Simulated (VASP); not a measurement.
# LaBAu (LaBAu in the AlB2 type) (P-6m2) in VASP: vibrations by perturbation theory with LDA

Aim: the vibrations by perturbation theory of LaBAu (LaBAu in the AlB2 type) with LDA.

Everything below comes from runs of VASP 6.6.1. Logs are shortened: lines on timing, memory, paths and dates and some standing lists are left out, and cuts for length are marked.

### 1 The cell of the first run

Symmetry: P-6m2, No. 187, hexagonal system. Conventional cell: a = 3.886 Å, b = 3.886 Å, c = 4.299 Å, α = 90.00°, β = 90.00°, γ = 120.00°. Within 4.1 Å of La (site symmetry -6m2) lie 6 B at 3.11 Å and 6 Au at 3.11 Å and 6 La at 3.89 Å. Within 3.2 Å of B (site symmetry -6m2) lie 3 Au at 2.24 Å and 6 La at 3.11 Å. Au (site symmetry -6m2) has 3 B at 2.24 Å and 6 La at 3.11 Å within 3.2 Å.

### 2 Vibrations by perturbation theory, LDA

The input, INCAR:

```
PREC = Accurate ; ENCUT = 520
EDIFF = 1E-8 ; ISMEAR = 1
SIGMA = 0.2 ; LREAL = False
LASPH = True ; NELM = 100
ALGO = Normal ; ISIF = 2
LWAVE = False ; LCHARG = False
NBANDS = 20 ; IBRION = 8
NSW = 1
```

The input, KPOINTS:

```
Automatic mesh
0
Gamma
  6 6 4
```

The input, POSCAR:

```
LaBAu
1.0
    3.8859370430      0.0000000000      0.0000000000
   -1.9429685215      3.3653201967      0.0000000000
    0.0000000000      0.0000000000      4.2990029782
La B Au
1 1 1
Direct
    0.0000000000      0.0000000000      0.0000000000
    0.3333333333      0.6666666667      0.5000000000
    0.6666666667      0.3333333333      0.5000000000
```

Potentials or basis: VASP PAW LDA potentials, release 64 (La, B, Au).

Command:

```bash
$ cat potpaw_LDA.64/La/POTCAR potpaw_LDA.64/B/POTCAR potpaw_LDA.64/Au/POTCAR > POTCAR
$ mpirun -np 1 vasp_std > vasp.out
```

OUTCAR:

```text
PREC = Accurate
   ENCUT = 520
   EDIFF = 1E-8
   ISMEAR = 1
   LREAL = False
   LASPH = True
   NELM = 100
   ISIF = 2
   IBRION = 8
   NSW = 1

 ion  position               nearest neighbor table
   1  0.000  0.000  0.000-   3 3.11   3 3.11   3 3.11   3 3.11   3 3.11   3 3.11
   2  0.333  0.667  0.500-   3 2.24   3 2.24   3 2.24
   3  0.667  0.333  0.500-   2 2.24   2 2.24   2 2.24   1 3.11   1 3.11   1 3.11   1 3.11   1 3.11
                             1 3.11

  LATTYP: Found a hexagonal cell.
 ALAT       =     3.8859370430
 C/A-ratio  =     1.1062976396

  Lattice vectors:

 A1 = (   3.8859370430,   0.0000000000,   0.0000000000)
 A2 = (  -1.9429685215,   3.3653201967,   0.0000000000)
 A3 = (   0.0000000000,   0.0000000000,   4.2990029782)

Analysis of symmetry for initial positions (statically):
=====================================================================
 Subroutine PRICEL returns:
 Original cell was already a primitive cell.

 Routine SETGRP: Setting up the symmetry group for a
 hexagonal supercell.

 Subroutine GETGRP returns: Found 12 space group operations
 (whereof 12 operations were pure point group operations)
 out of a pool of 24 trial point group operations.

The static configuration has the point symmetry D_3h.

Analysis of symmetry for dynamics (positions and initial velocities):
=====================================================================
 Subroutine PRICEL returns:
 Original cell was already a primitive cell.

 Routine SETGRP: Setting up the symmetry group for a
 hexagonal supercell.

 Subroutine GETGRP returns: Found 12 space group operations
 (whereof 12 operations were pure point group operations)
 out of a pool of 24 trial point group operations.

The dynamic configuration has the point symmetry D_3h.

 Subroutine INISYM returns: Found 12 space group operations
[... 654 lines left out ...]

 POSITION                                       TOTAL-FORCE (eV/Angst)
 -----------------------------------------------------------------------------------
      0.00000      0.00000      0.00000         0.000000     -0.000000      0.000000
     -0.00000      2.24355      2.14950         0.000000     -0.000000      0.000000
      1.94297      1.12177      2.14950        -0.000000      0.000000      0.000000
 -----------------------------------------------------------------------------------
    total drift:                                0.000000     -0.000000      0.000000

  FREE ENERGIE OF THE ION-ELECTRON SYSTEM (eV)
  ---------------------------------------------------
  free  energy   TOTEN  =       -18.1558005350 eV

  energy  without entropy=      -18.1592462642  energy(sigma->0) =      -18.15694911

[... ionic steps 2 to 9 ...]

--------------------------------------- Ionic step       10  -------------------------------------------

------------------------ aborting loop because EDIFF is reached ----------------------------------------

[... ionic steps 11 to 11 ...]

--------------------------------------- Ionic step       12  -------------------------------------------

 Free energy of the ion-electron system (eV)
  ---------------------------------------------------
  ---------------------------------------------------
  free energy    TOTEN  =        -0.29405067 eV

  energy without entropy =       -0.29405065

------------------------ aborting loop because EDIFF is reached ----------------------------------------

 INTERNAL STRAIN TENSOR  FOR ION    3  DIRECTION 3   (eV/Angst):
 -----------------------------------------------------------------------------
    -0.02953  0.00000  0.00000
     0.00000 -0.02953  0.00000
     0.00000  0.00000  0.00251

 INTERNAL STRAIN TENSOR FOR ION    3 for displacements in x,y,z  (eV/Angst):
          X           Y           Z          XY          YZ          ZX
  --------------------------------------------------------------------------------
  x    -0.00000     0.00000     0.00000     1.48270     0.00000     0.00000
  y     1.48270    -1.48270     0.00000     0.00000     0.00000     0.00000
  z     0.00000     0.00000     0.00000     0.00000     0.00000     0.00000

 SECOND DERIVATIVES (NOT SYMMETRIZED)
 ------------------------------------
               1X          1Y          1Z          2X          2Y          2Z          3X          3Y          3Z
  1X    -3.853760   -0.000000    0.000000    1.070801   -0.000000    0.000000    2.782960    0.000000    0.000000
  1Y     0.000000   -3.853760    0.000000   -0.000000    1.070801    0.000000    0.000000    2.782960    0.000000
  1Z     0.000000    0.000000   -5.085577   -0.000000    0.000000   -0.295849    0.000000    0.000000    5.381426
  2X     1.063816    0.000000    0.000000   -5.749195    0.000000    0.000000    4.685379    0.000000    0.000000
  2Y     0.000000    1.063816    0.000000    0.000000   -5.749195    0.000000    0.000000    4.685379    0.000000
  2Z    -0.000000   -0.000000   -0.279238    0.000000    0.000000   -0.130278    0.000000   -0.000000    0.409516
  3X     2.786577    0.000000    0.000000    4.684581    0.000000    0.000000   -7.471158   -0.000000    0.000000
  3Y     0.000000    2.786577    0.000000    0.000000    4.684581    0.000000    0.000000   -7.471158    0.000000
  3Z     0.000000    0.000000    5.371624    0.000000    0.000000    0.422270    0.000000    0.000000   -5.793894

 Eigenvectors and eigenvalues of the dynamical matrix
 ----------------------------------------------------

   1 f  =   11.624753 THz    73.040480 2PiTHz  387.760038 cm-1    48.076096 meV
             X         Y         Z           dx          dy          dz
      0.000000  0.000000  0.000000    -0.045267   -0.000000    0.000000
     -0.000000  2.243547  2.149501     0.980390    0.000000   -0.000000
      1.942969  1.121773  2.149501    -0.191795   -0.000000   -0.000000
[... 43 lines left out ...]
   9 f/i=    0.005424 THz     0.034080 2PiTHz    0.180923 cm-1     0.022432 meV
             X         Y         Z           dx          dy          dz
      0.000000  0.000000  0.000000    -0.000000    0.000000    0.633993
     -0.000000  2.243547  2.149501    -0.000000    0.000000    0.173286
      1.942969  1.121773  2.149501    -0.000000    0.000000    0.753674

--------------------------------------------------------------------------------------------------------

 ELASTIC MODULI CONTR FROM IONIC RELAXATION (kBar)
 Direction    XX          YY          ZZ          XY          YZ          ZX
 --------------------------------------------------------------------------------
 XX         -81.0090     81.0090      0.0000      0.0000      0.0000      0.0000
 YY          81.0090    -81.0090      0.0000     -0.0000      0.0000      0.0000
 ZZ           0.0000      0.0000      0.0000      0.0000      0.0000      0.0000
 XY           0.0000     -0.0000      0.0000    -81.0090      0.0000      0.0000
 YZ           0.0000      0.0000      0.0000      0.0000      0.0000      0.0000
 ZX           0.0000      0.0000      0.0000      0.0000      0.0000      0.0000
 --------------------------------------------------------------------------------
```

OSZICAR:

```text
N       E                     dE             d eps       ncg     rms          rms(c)
DAV:   1     0.180825526598E+03    0.18083E+03   -0.98632E+03   896   0.180E+03
DAV:   2     0.115104730161E+02   -0.16932E+03   -0.15189E+03   992   0.264E+02
DAV:   3    -0.188594660459E+02   -0.30370E+02   -0.27356E+02  1224   0.121E+02
DAV:   4    -0.206822852168E+02   -0.18228E+01   -0.18047E+01  1524   0.307E+01
[... 162 lines left out ...]
RMM:  19    -0.294050671274E+00    0.33953E-08   -0.21422E-07  2284   0.279E-03    0.226E-05
RMM:  20    -0.294050669354E+00    0.19201E-08   -0.13538E-07  2248   0.278E-03    0.262E-05
RMM:  21    -0.294050669813E+00   -0.45846E-09   -0.21558E-07  2330   0.277E-03    0.274E-05
RMM:  22    -0.294050668822E+00    0.99042E-09   -0.23341E-07  2337   0.277E-03    0.291E-05
RMM:  23    -0.294050668566E+00    0.25655E-09   -0.24952E-07  2285   0.277E-03    0.310E-05
 Linear response finished
```

stdout:

```text
POSCAR found type information on POSCAR LaB Au
 POSCAR found :  3 types and       3 ions
 scaLAPACK will be used
 LDA part: xc-table for (Slater(with rela. corr.)+CA(PZ))
 , standard interpolation
 POSCAR, INCAR and KPOINTS ok, starting setup
 FFT: planning ... GRIDC
 FFT: planning ... GRID_SOFT
 FFT: planning ... GRID
 WAVECAR not read
 entering main loop
 Linear response reoptimize wavefunctions to high precision
 Linear response DOF=           6
 Linear response progress:
 first order change of Fermi-energy   0.62557E-04
 force on displaced ion       1 direction 1 :  -3.854  -0.001   0.000
 Linear response progress:
 first order change of Fermi-energy  -0.15801E-03
 force on displaced ion       1 direction 3 :  -0.000  -0.000  -5.086
 Linear response progress:
 first order change of Fermi-energy   0.48108E-04
 force on displaced ion       2 direction 1 :  -5.749  -0.002   0.000
 Linear response progress:
 first order change of Fermi-energy   0.21371E-02
 force on displaced ion       2 direction 3 :  -0.000  -0.000  -0.130
 Linear response progress:
 first order change of Fermi-energy  -0.57010E-04
 force on displaced ion       3 direction 1 :  -7.471  -0.001   0.000
 Linear response progress:
 first order change of Fermi-energy  -0.18384E-02
 force on displaced ion       3 direction 3 :   0.000  -0.000  -5.794
 Linear response finished
```

Wall time 9.7 min (1 thread of Intel Xeon Platinum 8488C (Sapphire Rapids), shared host); peak memory 0.32 GiB.

What came out:

```yaml
Highest_phonon_frequency_at_Γ: 388 cm⁻¹
```

Phonon frequencies in cm⁻¹ (negative: imaginary):
| q point | frequencies |
| --- | --- |
| (0.000, 0.000, 0.000) | 0 0 0 52 110 110 136 388 388 |

Caveat: the k points lie up to 0.37 Å⁻¹ apart; spin-orbit coupling is left out, which moves the levels of the heavy elements.
